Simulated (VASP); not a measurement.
Unreconstructed slabs of Si (diamond), relaxed within their starting symmetry. The top atoms of (110) thus stay level, though free ones would buckle and lower that face's energy, which can change its place in the order. Method: PBE GGA, VASP's PBE PAW potentials (set 64) (plane waves; VASP).

Slab and bulk use different k-meshes, so the surface energy is good to a few per cent at best.

Order the faces (111) [10 atoms], (100) [12 atoms], (110) [16 atoms] by surface energy, lowest first.

(111) [10 atoms] (1.58 J/m²), (110) [16 atoms] (1.76 J/m²), (100) [12 atoms] (2.15 J/m²)

And what are their work functions?

(111) [10 atoms] 4.60 eV, (100) [12 atoms] 5.42 eV, (110) [16 atoms] 4.76 eV.

Runs of the series that failed, ran out of time, didn't relax or are held back are left out, and each face is given by its thickest slab.

The cell is a thin slab with vacuum, built from Si (diamond).
